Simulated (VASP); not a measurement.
A 70-atom supercell of SnO2 (rutile) holds Sn vacancy with a neighbouring O vacancy in charge state +0. It is relaxed twice at fixed cell: without spin polarisation (closed shell, 0 μB), and spin-polarised with the total moment held at 2 μB. Level of theory: PBE GGA, VASP's PBE PAW potentials (set 64) (plane waves; VASP). Run with PREC = Normal, LREAL = Auto, ISYM = 0, EDIFF = 1E-5, 400 eV cut-off, 1×1×1 Γ-centred mesh, Gaussian smearing of 0.050 eV, potentials Sn O.

The supercell is sampled at Γ alone, which is coarse: total energies, pressure and levels can be off, energies of defects by several tenths of an eV.

Which spin state lies lower, and by how much?

The state with 2 μB lies lower than the closed-shell one, by 0.07 eV at this Γ-only sampling. An open-shell state with opposed spins and no total moment was not tried.

The cell is a supercell with a defect, built from SnO2 (rutile).
